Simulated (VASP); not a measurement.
# Sb in VASP: a series of runs

Runs on Sb. Level: PBEsol. Tasks: relaxation of the atoms.

Everything below comes from runs of VASP 6.6.1. Logs are shortened: lines on timing, memory, paths and dates and some standing lists are left out, and cuts for length are marked.

**1. The cell of the first run**

The cell holds a slab with vacuum, 3 atoms: a = 3.334 Å, b = 3.334 Å, c = 20.715 Å, α = 90.00°, β = 90.00°, γ = 90.00°.

**2. Relaxation of the atoms, PBEsol**

INCAR reads:

```
ALGO = Normal
DIPOL = 0.5 0.5 0.500
EDIFF = 1E-6
EDIFFG = -0.01
ENCUT = 520
GGA = PS
IBRION = 2
IDIPOL = 3
ISIF = 2
ISMEAR = -1
LASPH = True
LCHARG = False
LDIPOL = True
LREAL = False
LWAVE = False
NELM = 100
NSW = 60
PREC = Accurate
SIGMA = 0.1
```

KPOINTS reads:

```
k-points
0
Gamma
  11 11 1
```

POSCAR reads:

```
Sb
1.0
    3.3338465369      0.0000000000      0.0000000000
    0.0000000000      3.3338465369      0.0000000000
    0.0000000000      0.0000000000     20.7148000000
Sb
3
Direct
    0.0000000000      0.0000000000      0.3861980085
    0.5000000000      0.5000000000      0.5000000000
    0.0000000000      0.0000000000      0.6138019915
```

Potentials or basis: VASP PAW PBE potentials, release 64 (Sb).

Command:

```
$ cat potpaw_PBE.64/Sb/POTCAR > POTCAR
$ mpirun -np 1 vasp_std > vasp.out
```

OUTCAR:

```text
EDIFF = 1E-6
   EDIFFG = -0.01
   ENCUT = 520
   GGA = PS
   IBRION = 2
   ISIF = 2
   ISMEAR = -1
   LASPH = True
   LREAL = False
   NELM = 100
   NSW = 60
   PREC = Accurate

 ion  position               nearest neighbor table
   1  0.000  0.000  0.386-   2 3.33   2 3.33   2 3.33   2 3.33
   2  0.500  0.500  0.500-   1 3.33   3 3.33   1 3.33   3 3.33   1 3.33   3 3.33   1 3.33   3 3.33

   3  0.000  0.000  0.614-   2 3.33   2 3.33   2 3.33   2 3.33

  LATTYP: Found a simple tetragonal cell.
 ALAT       =     3.3338465369
 C/A-ratio  =     6.2134833655

  Lattice vectors:

 A1 = (   3.3338465369,   0.0000000000,   0.0000000000)
 A2 = (   0.0000000000,   3.3338465369,   0.0000000000)
 A3 = (   0.0000000000,   0.0000000000,  20.7148000000)

Analysis of symmetry for initial positions (statically):
=====================================================================
 Subroutine PRICEL returns:
 Original cell was already a primitive cell.

 Routine SETGRP: Setting up the symmetry group for a
 simple tetragonal supercell.

 Subroutine GETGRP returns: Found 16 space group operations
 (whereof 16 operations were pure point group operations)
 out of a pool of 16 trial point group operations.

The static configuration has the point symmetry D_4h.

Analysis of symmetry for dynamics (positions and initial velocities):
=====================================================================
 Subroutine PRICEL returns:
 Original cell was already a primitive cell.

 Routine SETGRP: Setting up the symmetry group for a
 simple tetragonal supercell.

 Subroutine GETGRP returns: Found 16 space group operations
 (whereof 16 operations were pure point group operations)
 out of a pool of 16 trial point group operations.

The dynamic configuration has the point symmetry D_4h.

 Subroutine INISYM returns: Found 16 space group operations
 (whereof 16 operations are pure point group operations),
 and found     1 'primitive' translations

----------------------------------------------------------------------------------------

                                     Primitive cell

  volume of cell :     230.2353

  direct lattice vectors                    reciprocal lattice vectors
     3.333846537  0.000000000  0.000000000     0.299953819  0.000000000  0.000000000
     0.000000000  3.333846537  0.000000000     0.000000000  0.299953819  0.000000000
     0.000000000  0.000000000 20.714800000     0.000000000  0.000000000  0.048274664

  length of vectors
     3.333846537  3.333846537 20.714800000     0.299953819  0.299953819  0.048274664

  position of ions in fractional coordinates (direct lattice)
     0.000000000  0.000000000  0.386198009
     0.500000000  0.500000000  0.500000000
     0.000000000  0.000000000  0.613801991

  ion indices of the primitive-cell ions
   primitive index   ion index
                 1           1
                 2           2
                 3           3

----------------------------------------------------------------------------------------

 KPOINTS: k-points

Automatic generation of k-mesh.
 Grid dimensions read from file:
 generate k-points for:   11   11    1

 Generating k-lattice:

  Cartesian coordinates                     Fractional coordinates (reciprocal lattice)
     0.027268529  0.000000000  0.000000000     0.090909091  0.000000000  0.000000000
     0.000000000  0.027268529  0.000000000     0.000000000  0.090909091  0.000000000
     0.000000000  0.000000000  0.048274664     0.000000000  0.000000000  1.000000000

  Length of vectors
     0.027268529  0.027268529  0.048274664

  Shift w.r.t. Gamma in fractional coordinates (k-lattice)
     0.000000000  0.000000000  0.000000000

 Subroutine IBZKPT returns following result:
 ===========================================

 Found     21 irreducible k-points:

 Following reciprocal coordinates:
            Coordinates               Weight
  0.000000  0.000000  0.000000      1.000000
  0.090909  0.000000  0.000000      4.000000
  0.181818  0.000000  0.000000      4.000000
  0.272727  0.000000  0.000000      4.000000
  0.363636  0.000000  0.000000      4.000000
  0.454545  0.000000  0.000000      4.000000
[... 13 lines left out ...]
  0.454545  0.363636  0.000000      8.000000
  0.454545  0.454545  0.000000      4.000000
   k-points           NKPTS =     21   k-points in BZ     NKDIM =     21   number of bands    NBANDS=     11
   number of dos      NEDOS =    301   number of ions     NIONS =      3
   total plane-waves  NPLWV = 125440
   dimension x,y,z NGX =    28 NGY =   28 NGZ =  160
   dimension x,y,z NGXF=    56 NGYF=   56 NGZF=  320
   ions per type =               3
   NGX,Y,Z   is equivalent  to a cutoff of  13.96, 13.96, 12.84 a.u.
   NGXF,Y,Z  is equivalent  to a cutoff of  27.93, 27.93, 25.68 a.u.
 SYSTEM =  unknown system
   PREC   = accura    normal or accurate (medium, high low for compatibility)
   ISTART =      0    job   : 0-new  1-cont  2-samecut
   ICHARG =      2    charge: 1-file 2-atom 10-const
   ISPIN  =      1    spin polarized calculation?
   LNONCOLLINEAR =      F non collinear calculations
   LSORBIT =      F    spin-orbit coupling
   LASPH  =      T    aspherical Exc in radial PAW
   ENCUT  =  520.0 eV  38.22 Ry    6.18 a.u.   6.20  6.20 38.52*2*pi/ulx,y,z
   NELM   =    100;   NELMIN=  2; NELMDL= -5     # of ELM steps
   EDIFF  = 0.1E-05   stopping-criterion for ELM
   LREAL  =      F    real-space projection
   EDIFFG = -.1E-01   stopping-criterion for IOM
   NSW    =     60    number of steps for IOM
   IBRION =      2    ionic relax: 0-MD 1-quasi-New 2-CG
   NFREE  =      1    steps in history (QN), initial steepest desc. (CG)
   ISIF   =      2    stress and relaxation
   ISYM   =      2    0-nonsym 1-usesym 2-fastsym
   POTIM  = 0.5000    time-step for ionic-motion
   TEBEG  =    0.0;   TEEND  =   0.0 temperature during run
   PSTRESS=    0.0 pullay stress
   NELECT =      15.0000    total number of electrons
   NUPDOWN=      -1.0000    fix difference up-down
   EMIN   =  10.00;   EMAX   =-10.00  energy-range for DOS
   EFERMI =   0.00;   METHOD = LEGACY
   ISMEAR =    -1;   SIGMA  =   0.10  broadening in eV -4-tet -1-fermi 0-gaus
   EFERMI_NEDOS =   21; number of points for ismear=-14 and -15
   IALGO  =     38    algorithm
   IMIX   =      4    mixing-type and parameters
     AMIX     =   0.40;   BMIX     =  1.00
     AMIX_MAG =   1.60;   BMIX_MAG =  1.00
  volume/ion in A,a.u.               =      76.75       517.90
  Fermi-wavevector in a.u.,A,eV,Ry     =   0.658741  1.244840  5.904106  0.433940
  Thomas-Fermi vector in A             =   1.730658
   LORBIT       =      0    0 simple, 1 ext, 2 COOP (PROOUT), +10 PAW based schemes
   GGA     = PS    functional components
   LHFCALC =     F    Hartree Fock is set to
   AEXX    =    0.0000 exact exchange contribution
   IVDW    =     0    specifies the selected vdW correction
   LEPSILON=     F    determine dielectric tensor
   LRPA    =     F    only Hartree local field effects (RPA)
 conjugate gradient relaxation of ions
 non-spin polarized calculation
  energy-cutoff  :      520.00
  volume of cell :      230.24
 maximum number of plane-waves:      6246
 NGX is ok and might be reduce to    28
   NGX = 13   NGY = 13   NGZ = 77

--------------------------------------- Ionic step        1  -------------------------------------------

 number of electron      15.0000001 magnetization

 Free energy of the ion-electron system (eV)
  ---------------------------------------------------
  ext. energy  EPLUGINS =         0.00000000
  ---------------------------------------------------
  free energy    TOTEN  =       -12.35747724 eV

  energy without entropy =      -12.27828429  energy(sigma->0) =      -12.31788077

------------------------ aborting loop because EDIFF is reached ----------------------------------------

  FORCE on cell =-STRESS in cart. coord.  units (eV):
  Direction    XX          YY          ZZ          XY          YZ          ZX
  --------------------------------------------------------------------------------------
  -------------------------------------------------------------------------------------
  Total       -2.7431200     -2.7431200     -0.9695189      0.0000000      0.0000000      0.0000000
  in kB      -19.0890115    -19.0890115     -6.7467547      0.0000000      0.0000000      0.0000000
  external PRESSURE =     -14.9749259 kB  Pullay stress =       0.0000000 kB
[... 98 lines left out ...]
--------------------------------------- Ionic step        4  -------------------------------------------

 number of electron      15.0000001 magnetization

 dipolmoment           0.000000      0.000000     -0.000000 electrons x Angstroem

------------------------ aborting loop because EDIFF is reached ----------------------------------------

  FORCE on cell =-STRESS in cart. coord.  units (eV):
  Direction    XX          YY          ZZ          XY          YZ          ZX
  --------------------------------------------------------------------------------------
  -------------------------------------------------------------------------------------
  Total       -1.7465612     -1.7465612     -0.2209206      0.0000000     -0.0000000      0.0000000
  in kB      -12.1540897    -12.1540897     -1.5373576      0.0000000     -0.0000000      0.0000000
  external PRESSURE =      -8.6151790 kB  Pullay stress =       0.0000000 kB
[... 61 lines left out ...]
--------------------------------------- Ionic step        6  -------------------------------------------

 number of electron      15.0000001 magnetization

 dipolmoment           0.000000      0.000000      0.000000 electrons x Angstroem

 Free energy of the ion-electron system (eV)
  ---------------------------------------------------
  ext. energy  EPLUGINS =         0.00000000
  ---------------------------------------------------
  free energy    TOTEN  =       -12.38497071 eV

  energy without entropy =      -12.31447286  energy(sigma->0) =      -12.34972178

 E-fermi :   0.0164     XC(G=0):  -4.2640

 val. band max:       -0.0031196372   @ k =   0.4545   0.2727   0.0000
 cond. band min:       0.0965789311   @ k =   0.2727   0.2727   0.0000
 fundamental gap:      0.0996985683
 Fermi energy:         0.0164449825

 k-point     1 :       0.0000    0.0000    0.0000
  band No.  band energies     occupation
      1     -12.8106      2.00000
      2     -10.8926      2.00000
      3      -8.3942      2.00000
      4      -3.5180      2.00000
      5      -0.2448      1.86335
      6       0.7562      0.00123
      7       0.7562      0.00123
      8       2.7177      0.00000
      9       2.7177      0.00000
     10       2.8988      0.00000
     11       3.9950      0.00000
[... 268 lines left out ...]
  band No.  band energies     occupation
      1      -7.8129      2.00000
      2      -7.2283      2.00000
      3      -7.0110      2.00000
      4      -4.6221      2.00000
      5      -4.2430      2.00000
      6      -2.7805      2.00000
      7      -2.6320      2.00000
      8      -1.0475      1.99995
      9      -0.6067      1.99607
     10      -0.2504      1.87033
     11       0.2843      0.12849

------------------------ aborting loop because EDIFF is reached ----------------------------------------

 vacuum level on the upper side and lower side of the slab       (xc-potential included)        -0.007        -0.007

  FORCE on cell =-STRESS in cart. coord.  units (eV):
  Direction    XX          YY          ZZ          XY          YZ          ZX
  --------------------------------------------------------------------------------------
  -------------------------------------------------------------------------------------
  Total       -1.5455387     -1.5455387     -0.0097463      0.0000000     -0.0000000      0.0000000
  in kB      -10.7552005    -10.7552005     -0.0678231      0.0000000     -0.0000000      0.0000000
  external PRESSURE =      -7.1927413 kB  Pullay stress =       0.0000000 kB
[... 18 lines left out ...]
  FREE ENERGIE OF THE ION-ELECTRON SYSTEM (eV)
  ---------------------------------------------------
  free  energy   TOTEN  =       -12.3849707093 eV

  energy  without entropy=      -12.3144728578  energy(sigma->0) =      -12.34972178

 reached required accuracy - stopping structural energy minimisation

 vacuum level on the upper side and lower side of the slab         4.450         4.450
```

It took 3.7 min on 1 thread of Oxide Virtual Turin-like, shared host; peak memory 0.33 GiB.

Results:

| Quantity | Value |
| --- | --- |
| Free energy | -12.3850 eV |
| Energy gained by relaxing | 9.2 meV/atom |
| Ionic steps | 6 |
| Band gap on the k mesh | zero (an odd number of electrons rules out a gap without spin polarisation) |

Step by step:
```csv
step,energy change (eV),largest force (eV/Å),pressure (GPa)
1,0.0000,0.2047,-1.50
2,-0.0039,0.1921,-1.44
3,-0.0142,0.1523,-1.25
4,-0.0265,0.0470,-0.86
5,-0.0274,0.0148,-0.67
6,-0.0275,0.0008,-0.72
```

Final structure:
```xyz
3
Lattice="3.3338 0.0000 0.0000 0.0000 3.3338 0.0000 0.0000 0.0000 20.7148" Properties=species:S:1:pos:R:3 pbc="T T T"
Sb    0.0000    0.0000    8.1189
Sb    1.6669    1.6669   10.3574
Sb    0.0000    0.0000   12.5959
```

Levels at points of the mesh, in eV from the Fermi level:
```
           k point  band 4  band 5  band 6  band 7  band 8  band 9  band 10  band 11
(0.00, 0.00, 0.00)   -3.53   -0.26    0.74    0.74    2.70    2.70     2.88     3.98
```

Caveat: the highest band is partly filled, so the run has too few bands; the PAW data sets were made with another functional, which shifts forces and pressure a little; spin-orbit coupling is left out, which moves the levels of the heavy elements; an odd number of electrons without spin polarisation forces a metal; a magnetic or distorted state may lie lower.

**3. Relaxation of the atoms, PBEsol**

INCAR reads:

```
SYSTEM = Sb
PREC = Accurate
ENCUT = 520
EDIFF = 1E-6
ISMEAR = -1
SIGMA = 0.1
LREAL = .False.
LASPH = .True.
NELM = 60
ALGO = Normal
ISIF = 2
LWAVE = .False.
LCHARG = .False.
LDIPOL = .True.
IDIPOL = 3
DIPOL = 0.5 0.5 0.500
GGA = PS
IBRION = 2
NSW = 32
EDIFFG = -0.01
```

KPOINTS reads:

```
regular mesh
0
Gamma
  11 11 1
  0 0 0
```

POSCAR reads:

```
Sb
1.0
    3.3338465369      0.0000000000      0.0000000000
    0.0000000000      3.3338465369      0.0000000000
    0.0000000000      0.0000000000     20.7148000000
Sb
3
Direct
    0.0000000000      0.0000000000      0.3920229357
    0.5000000000      0.5000000000      0.4999999993
    0.0000000000      0.0000000000      0.6079770651
```

Potentials or basis: VASP PAW PBE potentials, release 64 (Sb).

Command:

```
$ cat potpaw_PBE.64/Sb/POTCAR > POTCAR
$ mpirun -np 1 vasp_std > vasp.out
```

Wall time 1.9 min (1 thread of Oxide Virtual Turin-like, shared host); peak memory 0.3 GiB.

The run converged. Its results:

| Item | Value |
| --- | --- |
| Free energy | -12.3850 eV |
| Largest force after relaxing | 0.004 eV/Å |
| Band gap on the k mesh | zero (an odd number of electrons rules out a gap without spin polarisation) |

Forces on the atoms (eV/Å):
```
Sb   0.000  0.000 -0.004
Sb   0.000  0.000  0.000
Sb   0.000  0.000  0.004
```

Final structure:
```xyz
3
Lattice="3.3338 0.0000 0.0000 0.0000 3.3338 0.0000 0.0000 0.0000 20.7148" Properties=species:S:1:pos:R:3 pbc="T T T"
Sb    0.0000    0.0000    8.1207
Sb    1.6669    1.6669   10.3574
Sb    0.0000    0.0000   12.5941
```

Levels at points of the mesh, in eV from the Fermi level:
```csv
k point,band 4,band 5,band 6,band 7,band 8,band 9,band 10,band 11
"(0.00, 0.00, 0.00)",-3.53,-0.26,0.73,0.73,2.70,2.70,2.89,3.96
```

Caveat: the relaxation stopped at its first step, so nothing moved; the highest band is partly filled, so the run has too few bands; the PAW data sets were made with another functional, which shifts forces and pressure a little; spin-orbit coupling is left out, which moves the levels of the heavy elements; an odd number of electrons without spin polarisation forces a metal; a magnetic or distorted state may lie lower.

The gap in the log of VASP goes by the Fermi energy; the results here count the filled bands.